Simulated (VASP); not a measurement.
These are LDA (Ceperley-Alder, Perdew-Zunger), VASP's LDA PAW potentials (set 64) (plane waves; VASP) values and carry that method's errors.

VASP input:

File POSCAR:
```
TiB2
1
    1.4574014120    -2.5242933233     0.0000000000
    1.4574014120     2.5242933233     0.0000000000
   -0.0000000000    -0.0000000000     3.0506624319
Ti B
1 2
Direct
  0.0000000000   0.0000000000   0.0000000000
  0.3333330000   0.6666670000   0.5000000000
  0.6666670000   0.3333330000   0.5000000000
```

**KPOINTS**
```
K-points
0
gamma
  12 12 10
0 0 0
```

INCAR:
```
ALGO = Normal
EDIFF = 1E-6
EDIFFG = -0.02
ENCUT = 620
IBRION = 2
ISIF = 3
ISMEAR = 1
LASPH = .True.
LCHARG = .False.
LMAXMIX = 4
LREAL = .False.
LWAVE = .False.
NELM = 100
NSW = 40
PREC = Accurate
PSTRESS = 300
SIGMA = 0.1
SYSTEM = TiB2
```

POTCAR, in this order: Ti_sv B (LDA.64 set). Program: vasp_std.

Q: What does the run give for the energy per atom (σ→0), volume per atom, band gap (on the k-mesh)?

A: 
```yaml
energy per atom (σ→0): -8.912 eV/atom
band gap (on the k-mesh): none (metal, semimetal or under 0.01 eV)
volume_per_atom: 7.48 Å³/atom
```

File OSZICAR:
```
...
   1 F= -.22534570E+02 E0= -.22534458E+02  d E =-.225346E+02
       N       E                     dE             d eps       ncg     rms          rms(c)
DAV:   1    -0.267357872535E+02    0.17290E-02   -0.36747E-02  3229   0.312E+00    0.203E-01
DAV:   2    -0.267353415878E+02    0.44567E-03   -0.16689E-03  3017   0.456E-01    0.109E-01
DAV:   3    -0.267351201609E+02    0.22143E-03   -0.43685E-04  4213   0.250E-01    0.163E-02
DAV:   4    -0.267351201817E+02   -0.20832E-07   -0.18005E-05  3009   0.511E-02    0.113E-02
DAV:   5    -0.267351196332E+02    0.54854E-06   -0.29632E-06  3013   0.221E-02
   2 F= -.22534826E+02 E0= -.22534778E+02  d E =-.255720E-03
```

The compound is TiB2 in the AlB2 type structure. This run relaxes it under an external pressure of 30 GPa. The F and E0 values in OSZICAR therefore include the pressure–volume term (they are enthalpies), while the energy per atom above leaves it out, as the DAV lines do. Symmetry was kept, so distortions that lower it aren't found.
